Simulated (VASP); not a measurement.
The input files of a VASP run:

### INCAR
```
SYSTEM = NbN
PREC = Accurate
ENCUT = 520
EDIFF = 1E-6
NELM = 100
ALGO = Normal
LREAL = .FALSE.
LASPH = .TRUE.
ISMEAR = 0
SIGMA = 0.001
GGA = PE
LMAXMIX = 4
LWAVE = .FALSE.
LCHARG = .FALSE.
ISIF = 2
```

**KPOINTS**
```
Automatic mesh
0
Gamma
3 3 3
0 0 0
```

**POSCAR**
```
NbN
1
    0.0000000000     2.2389000000     2.2389000000
    2.2389000000     0.0000000000     2.2389000000
    2.2389000000     2.2389000000     0.0000000000
Nb N
1 1
Direct
  0.0000000000   0.0000000000   0.0000000000
  0.5000000000   0.5000000000   0.5000000000
```

POTCAR, in this order: Nb_sv N (PBE.64 set). Program: vasp_std.

Output

### standard output
```
 POSCAR found type information on POSCAR NbN
 POSCAR found :  2 types and       2 ions
 Reading from existing POTCAR
 Reading from existing POTCAR
 LDA part: xc-table for (Slater+PW92), standard interpolation
 POSCAR, INCAR and KPOINTS ok, starting setup
 WAVECAR not read
 entering main loop
       N       E                     dE             d eps       ncg     rms          rms(c)
DAV:   1     0.165491893609E+03    0.16549E+03   -0.10014E+04   104   0.139E+03
DAV:   2    -0.113465339356E+02   -0.17684E+03   -0.17088E+03   119   0.484E+02
DAV:   3    -0.230990566334E+02   -0.11753E+02   -0.11412E+02   163   0.984E+01
DAV:   4    -0.236531841672E+02   -0.55413E+00   -0.55247E+00   137   0.241E+01
DAV:   5    -0.236871719057E+02   -0.33988E-01   -0.33965E-01   182   0.487E+00    0.123E+01
DAV:   6    -0.202307073489E+02    0.34565E+01   -0.17344E+01   155   0.386E+01    0.479E+00
DAV:   7    -0.200324691262E+02    0.19824E+00   -0.13824E+00   163   0.114E+01    0.263E+00
DAV:   8    -0.200208814120E+02    0.11588E-01   -0.34523E-01   179   0.636E+00    0.126E+00
DAV:   9    -0.200083188088E+02    0.12563E-01   -0.20303E-01   179   0.384E+00    0.554E-01
DAV:  10    -0.200032554866E+02    0.50633E-02   -0.19870E-02   155   0.133E+00    0.235E-01
DAV:  11    -0.200033161296E+02   -0.60643E-04   -0.25396E-03   130   0.503E-01    0.115E-01
DAV:  12    -0.200030111314E+02    0.30500E-03   -0.57106E-04   145   0.362E-01    0.533E-02
DAV:  13    -0.200030116525E+02   -0.52102E-06   -0.29973E-05   158   0.515E-02    0.517E-02
DAV:  14    -0.200029978715E+02    0.13781E-04   -0.18576E-05   132   0.542E-02    0.318E-02
DAV:  15    -0.200029816761E+02    0.16195E-04   -0.28975E-05   163   0.771E-02    0.268E-02
DAV:  16    -0.200029748740E+02    0.68021E-05   -0.14268E-05   166   0.444E-02    0.236E-02
DAV:  17    -0.200029737423E+02    0.11316E-05   -0.75791E-07    83   0.984E-03    0.206E-02
DAV:  18    -0.200029712216E+02    0.25207E-05   -0.28870E-06    99   0.166E-02    0.115E-02
DAV:  19    -0.200029697890E+02    0.14325E-05   -0.87064E-07    75   0.116E-02    0.466E-03
DAV:  20    -0.200029695259E+02    0.26315E-06   -0.39312E-07    62   0.925E-03

 -----------------------------------------------------------------------------
|                                                                             |
|           W    W    AA    RRRRR   N    N  II  N    N   GGGG   !!!           |
|           W    W   A  A   R    R  NN   N  II  NN   N  G    G  !!!           |
|           W    W  A    A  R    R  N N  N  II  N N  N  G       !!!           |
|           W WW W  AAAAAA  RRRRR   N  N N  II  N  N N  G  GGG   !            |
|           WW  WW  A    A  R   R   N   NN  II  N   NN  G    G                |
|           W    W  A    A  R    R  N    N  II  N    N   GGGG   !!!           |
|                                                                             |
|     Your highest band is occupied at some k-points! Unless you are          |
|     performing a calculation for an insulator or semiconductor, without     |
|     unoccupied bands, you have included TOO FEW BANDS!! Please increase     |
|     the parameter NBANDS in file INCAR to ensure that the highest band      |
|     is unoccupied at all k-points. It is always recommended to include      |
|     a few unoccupied bands to accelerate the convergence of                 |
|     molecular-dynamics runs (even for insulators or semiconductors),        |
|     since the presence of unoccupied bands improves wavefunction            |
|     prediction and helps to suppress 'band-crossings'.                      |
|                                                                             |
 -----------------------------------------------------------------------------

   1 F= -.20002970E+02 E0= -.20002886E+02  d E =-.167167E-03
```

**OUTCAR**
```
------------------------ aborting loop because EDIFF is reached ----------------------------------------
  FORCE on cell =-STRESS in cart. coord.  units (eV):
  Direction    XX          YY          ZZ          XY          YZ          ZX
  --------------------------------------------------------------------------------------
  Total       -0.7927068     -0.7927068     -0.7927068      0.0000000     -0.0000000      0.0000000
  in kB      -56.5834083    -56.5834083    -56.5834083      0.0000000     -0.0000000      0.0000000
  external PRESSURE =     -56.5834083 kB  Pullay stress =       0.0000000 kB
  volume of cell :       22.45
      direct lattice vectors                 reciprocal lattice vectors
     0.000000000  2.238900000  2.238900000    -0.223323954  0.223323954  0.223323954
     2.238900000  0.000000000  2.238900000     0.223323954 -0.223323954  0.223323954
     2.238900000  2.238900000  0.000000000     0.223323954  0.223323954 -0.223323954
  FREE ENERGIE OF THE ION-ELECTRON SYSTEM (eV)
  ---------------------------------------------------
  free  energy   TOTEN  =       -20.0029695259 eV

  energy  without entropy=      -20.0028023586  energy(sigma->0) =      -20.00288594
```
(Selected blocks of OUTCAR.)

Read the log: what went wrong, and how is it fixed?

The cause: a metal was run with a tiny SIGMA on a coarse mesh. The run ends without an error. Against the sound run, the energy per atom (σ→0) goes up by 0.248 eV/atom; the pressure rises by 5.61 GPa. To mend it, set ISMEAR = 1, set SIGMA = 0.1, correct KPOINTS.
**KPOINTS**
```
Automatic mesh
0
Gamma
11 11 11
0 0 0
```
The mended run (PBE GGA, plane waves, VASP's PBE PAW potentials (set 64)) converges, and its OSZICAR ends with
```
   1 F= -.20498813E+02 E0= -.20498696E+02  d E =-.351106E-03
```

The compound is NbN in the rock salt structure, the cubic δ form, which competes with hexagonal ones. The cell was not relaxed at this level. VASP warned that the highest band is occupied, so more bands are needed.
